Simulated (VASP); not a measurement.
Here is the system:

```yaml
crystal:
  lattice:
    - [3.51857, 0.00000, 0.00000]
    - [0.00000, 3.51857, 0.00000]
    - [0.00000, 0.00000, 3.51857]
  atoms:
    - { symbol: Al, position: [0.00000, 0.00000, 0.00000] }
    - { symbol: Ni, position: [0.00000, 0.50000, 0.50000], spin: 0.2 }
    - { symbol: Ni, position: [0.50000, 0.00000, 0.50000], spin: 0.2 }
    - { symbol: Ni, position: [0.50000, 0.50000, 0.00000], spin: 0.2 }
```

These are PBEsol GGA, VASP's PBE PAW potentials (set 64) (plane waves; VASP 6.6.1) values and carry that method's errors. Numerical set-up: 480 eV cut-off, 8×8×8 Γ-centred mesh, first-order Methfessel-Paxton smearing of 0.10 eV, potentials Al Ni.

Each row applies one change to this cell, which was relaxed at other settings and keeps the small stress of the first row; at a fixed cut-off the stress holds a Pulay part, so it need not integrate to ΔE exactly. Stress is in GPa, positive when the cell is compressed.

| change | ΔE (meV/atom) | σxx | σyy | σzz | largest shear component, with its sign (GPa) | largest force (eV/Å) | moment (μB) |
|---|---|---|---|---|---|---|---|
| none | 0.0 | 0.18 | 0.18 | 0.18 | 0.00 | 0.000 | 0.70 |
| isotropic strain of -1.0 % | ___ | ___ | ___ | ___ | ___ | ___ | ___ |
| atom 2 (Ni) moved by 0.150 Å along y | 26.5 | 1.68 | 1.17 | 1.63 | 0.00 | 1.432 | 0.67 |
| isotropic strain of -3.0 % | 64.9 | 22.69 | 22.69 | 22.69 | 0.00 | 0.000 | 0.00 |
| atom 1 (Al) moved by 0.025 Å along z | 0.7 | 0.22 | 0.22 | 0.23 | 0.00 | 0.213 | 0.70 |
| isotropic strain of +4.0 % | ___ | ___ | ___ | ___ | ___ | ___ | ___ |
| atom 3 (Ni) moved by 0.075 Å along x | 6.6 | 0.48 | 0.58 | 0.57 | 0.00 | 0.707 | 0.69 |

Some entries are withheld; supply them.

- isotropic strain of -1.0 %, ΔE (meV/atom): 6.8
- isotropic strain of -1.0 %, σxx: 6.68
- isotropic strain of -1.0 %, σyy: 6.68
- isotropic strain of -1.0 %, σzz: 6.68
- isotropic strain of -1.0 %, largest shear component, with its sign (GPa): 0.00
- isotropic strain of -1.0 %, largest force (eV/Å): 0.000
- isotropic strain of -1.0 %, moment (μB): 0.66
- isotropic strain of +4.0 %, ΔE (meV/atom): 83.9
- isotropic strain of +4.0 %, σxx: -17.97
- isotropic strain of +4.0 %, σyy: -17.97
- isotropic strain of +4.0 %, σzz: -17.97
- isotropic strain of +4.0 %, largest shear component, with its sign (GPa): 0.00
- isotropic strain of +4.0 %, largest force (eV/Å): 0.000
- isotropic strain of +4.0 %, moment (μB): 0.77

Failed runs are left out, and for metals the shear rows, which the mesh's noise covers.

The compound is Ni3Al in the L1_2 structure. Every row started ferromagnetic, with 0.2 μB on each Ni. At -3.0 % strain the run ended without a moment; whether a magnetic state lies lower there was not tested with other starting moments.
